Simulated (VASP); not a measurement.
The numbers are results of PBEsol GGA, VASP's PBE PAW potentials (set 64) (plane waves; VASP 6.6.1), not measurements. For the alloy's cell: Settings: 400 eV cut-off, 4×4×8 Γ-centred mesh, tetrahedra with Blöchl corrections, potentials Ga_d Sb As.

```tsv
end member	E (eV/atom)	V (Å³/atom)	gap (eV)
GaAs (zinc blende)	-4.5444	22.63	0.44
GaSb (zinc blende)	-4.0769	28.50	0.02
```

An ordered cell with a fraction 0.25 of the second end member relaxes to

```yaml
crystal:
  lattice:
    - [-0.00759, 5.77681, 5.78467]
    - [5.77681, -0.00759, 5.78467]
    - [2.88461, 2.88461, 0.00000]
  atoms:
    - { symbol: Ga, position: [0.99004, 0.99004, 0.01991] }
    - { symbol: Ga, position: [0.99432, 0.51394, 0.99173] }
    - { symbol: Ga, position: [0.51394, 0.99432, 0.99173] }
    - { symbol: Ga, position: [0.50081, 0.50081, 0.99838] }
    - { symbol: Sb, position: [0.12576, 0.12576, 0.24847] }
    - { symbol: As, position: [0.12510, 0.62483, 0.25007] }
    - { symbol: As, position: [0.62483, 0.12510, 0.25007] }
    - { symbol: As, position: [0.62518, 0.62518, 0.24963] }
```

Unless said otherwise, spin-orbit coupling is left out, though it shifts the bands of the heavy elements here.

Task: Estimate the mixing energy, the deviation from a linear volume and the gap.

Result: Its energy is -4.3986 eV/atom, so the mixing energy is 29 meV/atom. The volume of 24.13 Å³/atom lies +0.1 % from the linear mean. The gap nearly closes: it is 0.01 eV and indirect, with the valence-band top away from Γ, against a linear mean of 0.34 eV for the end members' direct gaps at Γ. As the band edges change in kind, no bowing parameter is drawn from it.
